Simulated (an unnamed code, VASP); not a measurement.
## Cross-check of WS2 between VASP and the unnamed code

One calculation is typed for both programs; each brings its own data sets. How far apart do they land? The cell is taken from a series of runs on this material, whose earlier steps may have relaxed, scaled, displaced or heated it; both programs get it as it stands.

Program: the unnamed code. Level of theory: plane waves, with VASP 6.6.1 beside it; HSE06. Results are calculated unless marked as measured.

### Step 1. Starting point

The cell holds 3 atoms: 1 W and 2 S. Its edges and angles: a = 3.251 Å, b = 3.204 Å, c = 29.500 Å, α = 90.0°, β = 90.0°, γ = 120.5°. Vacuum lies along c.

As a file:

```
W S
1.0
     3.25144    0.00000    0.00000
    -1.62572    2.76062    0.00000
     0.00000    0.00000   29.50000
W S
1 2
Direct
  0.33261 0.66523 0.50000
  0.66703 0.33405 0.55288
  0.66703 0.33405 0.44712
```

### Step 2. VASP: single point, HSE06

With cell and atoms fixed, the geometry can't cause a difference; cores, projectors, grids and the points listed under the comparison can.

Lines of VASP's logs that name or quote its potential files are left out.

The run reads the wave functions of an earlier VASP run, which isn't shown here.

The input, INCAR:

```
SYSTEM = WS2
PREC = Accurate
ENCUT = 400
EDIFF = 1E-06
NELM = 100
ISMEAR = 0
SIGMA = 0.01
LREAL = .FALSE.
ALGO = Normal
LHFCALC = .TRUE.
AEXX = 0.25
GGA = PE
HFSCREEN = 0.208
LASPH = .TRUE.
NBANDS = 15
PRECFOCK = Fast
LORBIT = 11
LWAVE = .FALSE.
LCHARG = .FALSE.
KPAR = 4
NCORE = 2
ISIF = 2
LDIPOL = .TRUE.
IDIPOL = 3
DIPOL = 0.5 0.5 0.5
LVHAR = .TRUE.
```

The input, POSCAR:

```
WS2
1.0
    3.2514377136      0.0000000000      0.0000000000
   -1.6257188568      2.7606153518      0.0000000000
    0.0000000000      0.0000000000     29.5000000000
W S
1 2
Direct
    0.3326125635      0.6652251269      0.5000000000
    0.6670270516      0.3340541032      0.5528844755
    0.6670270516      0.3340541032      0.4471155245
```

The input, KPOINTS:

```
Automatic mesh
0
Gamma
6 6 1
0 0 0
```

Potentials, in the order of the species: W and S (PBE family, release 64).

The run is started by

```console
$ mpirun -np 8 vasp_std
```

Numbers of over 12 decimals in the logs are rounded to 6 here.

What it wrote:

```text
[banner, memory and clock lines left out]
running    8 mpi-ranks, on    1 nodes
 distrk:  each k-point on    2 cores,    4 groups
 distr:  one band on    2 cores,    1 groups

 POSCAR found type information on POSCAR W S
 POSCAR found :  2 types and       3 ions
 LDA part: xc-table for (Slater+PW92), standard interpolation
 found WAVECAR, reading the header
 POSCAR, INCAR and KPOINTS ok, starting setup
 FFT: planning ... GRIDC
 FFT: planning ... GRID_SOFT
 FFT: planning ... GRID
 reading WAVECAR
 the WAVECAR file was read successfully
 initial charge from wavefunction
 entering main loop
       N       E                     dE             d eps       ncg     rms          rms(c)
DAV:   1    -0.281683595566E+02   -0.28168E+02   -0.86265E-01   488   0.114E+01    0.848E+00
DAV:   2    -0.281639408755E+02    0.44187E-02   -0.27178E-02   453   0.112E+00    0.490E+00
DAV:   3    -0.281634978623E+02    0.44301E-03   -0.58890E-03   558   0.504E-01    0.285E+00
DAV:   4    -0.281626962081E+02    0.80165E-03   -0.97028E-04   516   0.236E-01    0.174E+00
DAV:   5    -0.281626470782E+02    0.49130E-04   -0.59519E-04   551   0.145E-01    0.102E+00
DAV:   6    -0.281626228453E+02    0.24233E-04   -0.74189E-05   558   0.735E-02    0.567E-01
DAV:   7    -0.281626252889E+02   -0.24436E-05   -0.23685E-05   502   0.324E-02    0.331E-01
DAV:   8    -0.281626285512E+02   -0.32623E-05   -0.29852E-06   530   0.124E-02    0.201E-01
DAV:   9    -0.281626316529E+02   -0.31016E-05   -0.12610E-06   447   0.733E-03    0.120E-01
DAV:  10    -0.281626339232E+02   -0.22703E-05   -0.39921E-07   405   0.458E-03    0.702E-02
DAV:  11    -0.281626356254E+02   -0.17022E-05   -0.17608E-07   426   0.295E-03    0.423E-02
DAV:  12    -0.281626368192E+02   -0.11938E-05   -0.75247E-08   412   0.178E-03    0.253E-02
DAV:  13    -0.281626377046E+02   -0.88536E-06   -0.36692E-08   398   0.120E-03
   1 F= -.28162638E+02 E0= -.28162638E+02  d E =-.716968E-12
```

Hardware: 8 MPI ranks of Intel Xeon Platinum 8488C (Sapphire Rapids), shared host.

From OUTCAR (step 2):

```text
ion  position               nearest neighbor table
   1  0.333  0.665  0.500-   2 2.42   3 2.42   2 2.43   3 2.43   2 2.43   3 2.43
   2  0.667  0.334  0.553-   1 2.42   1 2.43   1 2.43
   3  0.667  0.334  0.447-   1 2.42   1 2.43   1 2.43

  LATTYP: Found a base centered orthorhombic cell.
 ALAT       =     3.2514377136
 B/A-ratio  =     1.6980890270
 C/A-ratio  =     9.0729094630

 Subroutine GETGRP returns: Found  4 space group operations
 (whereof  4 operations were pure point group operations)

The static configuration has the point symmetry C_2v.

 Found     13 irreducible k-points:

   k-points           NKPTS =     13   k-points in BZ     NKDIM =     36   number of bands    NBANDS=     15

   dimension x,y,z NGX =    24 NGY =   24 NGZ =  192
   dimension x,y,z NGXF=    48 NGYF=   48 NGZF=  384

   ENCUT  =  400.0 eV  29.40 Ry    5.42 a.u.   5.30  5.22 48.11*2*pi/ulx,y,z

   NELECT =      18.0000    total number of electrons

 k-points in reciprocal lattice and weights: Automatic mesh
   0.00000000  0.00000000  0.00000000       0.028
   0.16666667 -0.00000000  0.00000000       0.111
   0.33333333  0.00000000  0.00000000       0.111
   0.50000000 -0.00000000  0.00000000       0.056
   0.00000000  0.16666667  0.00000000       0.056
   0.16666667  0.16666667  0.00000000       0.111
   0.33333333  0.16666667  0.00000000       0.111
   0.50000000  0.16666667  0.00000000       0.111
  -0.33333333  0.16666667  0.00000000       0.056
   0.00000000  0.33333333  0.00000000       0.056
   0.16666667  0.33333333  0.00000000       0.111
   0.33333333  0.33333333  0.00000000       0.056
   0.00000000  0.50000000  0.00000000       0.028

  exchange ACFDT corr.  =         0.00000000  see jH, gK, PRB 81, 115126

 dipolmoment           0.000000      0.000000     -0.000000 electrons x Angstroem

 average (electrostatic) potential at core
       1 -45.1541       2 -91.3966       3 -91.3966

 E-fermi :  -3.7574

 k-point     1 :       0.0000    0.0000    0.0000
  band No.  band energies     occupation
    ...
      5      -7.0433      2.00000
      6      -6.1478      2.00000
      7      -5.8099      2.00000
      8      -5.6717      2.00000
      9      -3.8012      2.00000
     10      -0.3654      0.00000
     11      -0.2599      0.00000
     12      -0.2440      0.00000
     13      -0.0507      0.00000
     14       1.8037      0.00000
    ...

 k-point     2 :       0.1667   -0.0000    0.0000
  band No.  band energies     occupation
    ...
      5      -7.3401      2.00000
      6      -6.6543      2.00000
      7      -6.3343      2.00000
      8      -5.4943      2.00000
      9      -4.2349      2.00000
     10      -0.8513      0.00000
     11      -0.4536      0.00000
     12      -0.3841      0.00000
     13       0.4681      0.00000
     14       2.5581      0.00000
    ...

 k-point     3 :       0.3333    0.0000    0.0000
  band No.  band energies     occupation
    ...
      5      -8.7814      2.00000
      6      -7.2509      2.00000
      7      -6.0264      2.00000
      8      -5.7687      2.00000
      9      -5.1627      2.00000
     10      -0.7303      0.00000
     11      -0.6040      0.00000
     12       0.5494      0.00000
     13       1.4380      0.00000
     14       3.6091      0.00000
    ...

  Total       -3.6570391     -2.4495399     -2.0771011      0.0000000      0.0000000      0.0000000
  in kB      -22.1277282    -14.8214857    -12.5679620      0.0000000      0.0000000      0.0000000
  external PRESSURE =     -16.5057253 kB  Pullay stress =       0.0000000 kB

  energy-cutoff  :      400.00
  volume of cell :      264.79
      direct lattice vectors                 reciprocal lattice vectors
     3.251437714  0.000000000  0.000000000     0.307556253  0.181119039  0.000000000
    -1.625718857  2.760615352  0.000000000     0.000000000  0.362238078  0.000000000
     0.000000000  0.000000000 29.500000000     0.000000000  0.000000000  0.033898305

 POSITION                                       TOTAL-FORCE (eV/Angst)
 -----------------------------------------------------------------------------------
      0.00000      1.83643     14.75000        -0.000000      0.023835      0.000000
      1.62572      0.92219     16.31009         0.000000     -0.011918     -0.658909
      1.62572      0.92219     13.18991         0.000000     -0.011918      0.658909
 -----------------------------------------------------------------------------------
    total drift:                               -0.000000      0.000150     -0.000000

  FREE ENERGIE OF THE ION-ELECTRON SYSTEM (eV)
  ---------------------------------------------------
  free  energy   TOTEN  =       -28.1626377046 eV

  energy  without entropy=      -28.1626377046  energy(sigma->0) =      -28.16263770

 vacuum level on the upper side and lower side of the slab         2.311         2.311

 total charge
# of ion       s       p       d       tot
------------------------------------------
    1        0.638   0.703   4.381   5.722
    2        1.353   2.356   0.000   3.709
    3        1.353   2.356   0.000   3.709
--------------------------------------------------
tot          3.344   5.415   4.381  13.139

[... 3 further parts left out ...]
```

This run has no spin polarisation, so a moment on W, if there is one, isn't seen. The data set W keeps the semicore shell frozen, which is cheaper and a little less accurate.

[end of part 1 of 2]

[Lines on the potential files, build, host, timing and source positions are cut from VASP's logs without a mark.]

[Logs are printed without paths, hosts, clocks, repeated set-up lines and the standing remarks that a program may print on its own settings, such as how far it seeks lower states.]

[Hosts, paths, dates, database ids (printed as entryN), source tags and the programs' standing remarks are cut or masked in the printed files.]

[VASP runs that did not converge can be left out without a line of their own.]
